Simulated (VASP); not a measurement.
# ErAs (F-43m) in VASP: further runs

The runs below take ErAs through single point, with r2SCAN.

Everything below comes from runs of VASP 6.6.1. Logs are shortened: lines on timing, memory, paths and dates and some standing lists are left out, and cuts for length are marked.

## 1. The cell of the first run

The structure is cubic, space group F-43m (No. 216). Conventional cell: a = 6.446 Å, b = 6.446 Å, c = 6.446 Å, α = 90.00°, β = 90.00°, γ = 90.00°. Within 3.7 Å of Er (site symmetry -43m) lie 4 As at 2.79 Å. As (site symmetry -43m) has 4 Er at 2.79 Å within 3.7 Å.

## 2. Single point, r2SCAN, collinear spin, ferromagnetic start (33.48 Å³/atom)

POSCAR

```
ErAs
1.0
    0.0000000000      3.2230977418      3.2230977418
    3.2230977418      0.0000000000      3.2230977418
    3.2230977418      3.2230977418      0.0000000000
Er As
1 1
Direct
    0.0000000000      0.0000000000      0.0000000000
    0.2500000000      0.2500000000      0.2500000000
```

INCAR.step1

```
  PREC = Accurate
  ENCUT = 800
  ISMEAR = 0
  SIGMA = 0.05
  LREAL = False
  LASPH = True
  NELM = 200
  ISPIN = 2
  MAGMOM = 3.27 0
  LMAXMIX = 6
  NBANDS = 24
  GGA = PE
  ALGO = Normal
  EDIFF = 1E-5
  LWAVE = True
  LCHARG = False
  GGA_COMPAT = False
```

INCAR.step2

```
  PREC = Accurate
  ENCUT = 800
  EDIFF = 1E-6
  ISMEAR = 0
  SIGMA = 0.05
  LREAL = False
  LASPH = True
  NELM = 200
  ALGO = Normal
  ISIF = 2
  LWAVE = False
  LCHARG = False
  ISPIN = 2
  MAGMOM = 3.27 0
  LORBIT = 11
  LMAXMIX = 6
  METAGGA = R2SCAN
  LMIXTAU = True
  NBANDS = 24
  ISTART = 1
  GGA_COMPAT = False
```

KPOINTS

```
Automatic mesh
0
Gamma
  10 10 10
```

Potentials or basis: VASP PAW PBE potentials, release 64 (Er, As).

Launch:

```
$ cat potpaw_PBE.64/Er/POTCAR potpaw_PBE.64/As/POTCAR > POTCAR
$ cp INCAR.step1 INCAR
$ mpirun -np 1 vasp_std > vasp.out
$ cp INCAR.step2 INCAR
$ mpirun -np 1 vasp_std > vasp.out
```

OUTCAR:

```text
PREC = Accurate
   ENCUT = 800
   EDIFF = 1E-6
   ISMEAR = 0
   LREAL = False
   LASPH = True
   NELM = 200
   ISIF = 2
   ISPIN = 2
   LORBIT = 11
   METAGGA = R2SCAN
   ISTART = 1

 ion  position               nearest neighbor table
   1  0.000  0.000  0.000-   2 2.79   2 2.79   2 2.79   2 2.79
   2  0.250  0.250  0.250-   1 2.79   1 2.79   1 2.79   1 2.79

  LATTYP: Found a face centered cubic cell.
 ALAT       =     6.4461954836

  Lattice vectors:

 A1 = (   0.0000000000,   3.2230977418,   3.2230977418)
 A2 = (   3.2230977418,   0.0000000000,   3.2230977418)
 A3 = (   3.2230977418,   3.2230977418,   0.0000000000)

Analysis of symmetry for initial positions (statically):
=====================================================================
 Subroutine PRICEL returns:
 Original cell was already a primitive cell.

 Routine SETGRP: Setting up the symmetry group for a
 face centered cubic supercell.

 Subroutine GETGRP returns: Found 24 space group operations
 (whereof 24 operations were pure point group operations)
 out of a pool of 48 trial point group operations.

The static configuration has the point symmetry T_d .

Analysis of symmetry for dynamics (positions and initial velocities):
=====================================================================
 Subroutine PRICEL returns:
 Original cell was already a primitive cell.

 Routine SETGRP: Setting up the symmetry group for a
 face centered cubic supercell.

 Subroutine GETGRP returns: Found 24 space group operations
 (whereof 24 operations were pure point group operations)
 out of a pool of 48 trial point group operations.

The dynamic configuration has the point symmetry T_d .

Analysis of structural, dynamic, and magnetic symmetry:
=====================================================================
 Subroutine PRICEL returns:
 Original cell was already a primitive cell.

 Routine SETGRP: Setting up the symmetry group for a
 face centered cubic supercell.

 Subroutine GETGRP returns: Found 24 space group operations
 (whereof 24 operations were pure point group operations)
 out of a pool of 48 trial point group operations.

The overall configuration has the point symmetry T_d .

 Subroutine INISYM returns: Found 24 space group operations
 (whereof 24 operations are pure point group operations),
 and found     1 'primitive' translations
[... 108 lines left out ...]
   EMIN   =  10.00;   EMAX   =-10.00  energy-range for DOS
   EFERMI =   0.00;   METHOD = LEGACY
   ISMEAR =     0;   SIGMA  =   0.05  broadening in eV -4-tet -1-fermi 0-gaus
   EFERMI_NEDOS =   21; number of points for ismear=-14 and -15
   IALGO  =     38    algorithm
   IMIX   =      4    mixing-type and parameters
     AMIX     =   0.40;   BMIX     =  1.00
     AMIX_MAG =   1.60;   BMIX_MAG =  1.00
  volume/ion in A,a.u.               =      33.48       225.95
  Fermi-wavevector in a.u.,A,eV,Ry     =   1.209426  2.285484 19.901393  1.462711
  Thomas-Fermi vector in A             =   2.345004
   LORBIT       =     11    0 simple, 1 ext, 2 COOP (PROOUT), +10 PAW based schemes
   METAGGA = R2SCAN    functional components
   LHFCALC =     F    Hartree Fock is set to
   AEXX    =    0.0000 exact exchange contribution
   IVDW    =     0    specifies the selected vdW correction
   LEPSILON=     F    determine dielectric tensor
   LRPA    =     F    only Hartree local field effects (RPA)
 spin polarized calculation
 Gauss-broadening in eV      SIGMA  =   0.05
  energy-cutoff  :      800.00
  volume of cell :       66.97
 maximum number of plane-waves:      3479
   NGX = 21   NGY = 21   NGZ = 21

 number of electron      26.9999996 magnetization       3.0000001

 Free energy of the ion-electron system (eV)
  ---------------------------------------------------
  ext. energy  EPLUGINS =         0.00000000
  ---------------------------------------------------
  free energy    TOTEN  =       -53.47755446 eV

  energy without entropy =      -53.47755446  energy(sigma->0) =      -53.47755446

 E-fermi :   0.7803     XC(G=0):  -9.1255

 val. band max:        0.3993093457   @ k =   0.5000   0.5000   0.0000
 cond. band min:       1.2046799814   @ k =   0.5000   0.5000   0.0000
 fundamental gap:      0.8053706357
 Fermi energy:         0.7803086313

 spin component 1

 k-point     1 :       0.0000    0.0000    0.0000
  band No.  band energies     occupation
      1     -51.4032      1.00000
      2     -24.4695      1.00000
      3     -24.4695      1.00000
      4     -24.4694      1.00000
      5      -9.1883      1.00000
      6      -4.5859      1.00000
[... 637 lines left out ...]
     23      11.2070      0.00000
     24      11.5501      0.00000

 [... further k-points ...]

 spin component 2

 k-point     1 :       0.0000    0.0000    0.0000
  band No.  band energies     occupation
      1     -49.7437      1.00000
      2     -23.3259      1.00000
      3     -23.3259      1.00000
      4     -23.3258      1.00000
      5      -9.1201      1.00000
      6      -2.8126      1.00000
[... 637 lines left out ...]
     23      11.4629      0.00000
     24      11.7056      0.00000

 [... further k-points ...]
[... 5 lines left out ...]
  --------------------------------------------------------------------------------------
  -------------------------------------------------------------------------------------
  Total       -0.4838032     -0.4838032     -0.4838032      0.0000000     -0.0000000      0.0000000
  in kB      -11.5752107    -11.5752107    -11.5752107      0.0000000     -0.0000000      0.0000000
  external PRESSURE =     -11.5752107 kB  Pullay stress =       0.0000000 kB

 VOLUME and BASIS-vectors are now :
 -----------------------------------------------------------------------------
  energy-cutoff  :      800.00
  volume of cell :       66.97
      direct lattice vectors                 reciprocal lattice vectors
     0.000000000  3.223097742  3.223097742    -0.155130263  0.155130263  0.155130263
     3.223097742  0.000000000  3.223097742     0.155130263 -0.155130263  0.155130263
     3.223097742  3.223097742  0.000000000     0.155130263  0.155130263 -0.155130263

 POSITION                                       TOTAL-FORCE (eV/Angst)
 -----------------------------------------------------------------------------------
      0.00000      0.00000      0.00000         0.000000      0.000000      0.000000
      1.61155      1.61155      1.61155        -0.000000     -0.000000     -0.000000
 -----------------------------------------------------------------------------------
    total drift:                               -0.000000     -0.000000     -0.000000

  FREE ENERGIE OF THE ION-ELECTRON SYSTEM (eV)
  ---------------------------------------------------
  free  energy   TOTEN  =       -53.4775544588 eV

  energy  without entropy=      -53.4775544588  energy(sigma->0) =      -53.47755446

 total charge

# of ion       s       p       d       f       tot
--------------------------------------------------
    1        2.094   5.757   0.458  11.022  19.331
    2        1.204   1.721   0.006   0.000   2.931
--------------------------------------------------
tot          3.298   7.478   0.464  11.022  22.262

 magnetization (x)

# of ion       s       p       d       f       tot
--------------------------------------------------
    1        0.003  -0.031   0.031   2.886   2.890
    2       -0.003   0.018   0.001   0.000   0.016
--------------------------------------------------
tot          0.001  -0.013   0.032   2.886   2.905
```

OSZICAR.step1:

```text
N       E                     dE             d eps       ncg     rms          rms(c)
DAV:   1     0.229282624852E+03    0.22928E+03   -0.12003E+04  6968   0.786E+03
DAV:   2     0.327540412758E+02   -0.19653E+03   -0.17797E+03  7160   0.902E+02
DAV:   3    -0.633111856687E+01   -0.39085E+02   -0.37834E+02  6424   0.178E+02
DAV:   4    -0.103327760513E+02   -0.40017E+01   -0.39328E+01  7424   0.525E+01
[... 19 lines left out ...]
DAV:  24    -0.114603558173E+02   -0.18973E-03   -0.32436E-04  8312   0.253E-01    0.100E+00
DAV:  25    -0.114602619832E+02    0.93834E-04   -0.24428E-04  5352   0.298E-01    0.821E-01
DAV:  26    -0.114602232968E+02    0.38686E-04   -0.77180E-05  5016   0.116E-01    0.742E-01
DAV:  27    -0.114602342796E+02   -0.10983E-04   -0.92003E-05  3880   0.323E-01    0.602E-01
DAV:  28    -0.114602402707E+02   -0.59912E-05   -0.91960E-06  4848   0.131E-01
   1 F= -.11460240E+02 E0= -.11460240E+02  d E =-.838201E-06  mag=     2.9984
```

Run time: 46 min. Hardware: 1 thread of Intel Xeon 6975P-C (Granite Rapids), shared host; peak memory 0.53 GiB.

Results:

* Free energy: -53.4776 eV
* Pressure: -1.2 GPa
* Band gap on the k mesh: 0.81 eV
* Net moment: 3.00 μB per cell
* Site moments: Er +2.89; As +0.02 μB
* Valence electrons inside the program's atomic spheres: Er 19.33; As 2.93

Caveat: the magnetic or orbital state may not be the lowest; the PAW data sets were made with another functional, which shifts forces and pressure a little; spin-orbit coupling is left out, which moves the levels of the heavy elements; semilocal functionals describe open f shells poorly, which spoils levels, moments and volumes. The state reached can hang on the start; a lower one may exist.

(Continued in part 2 of 2.)
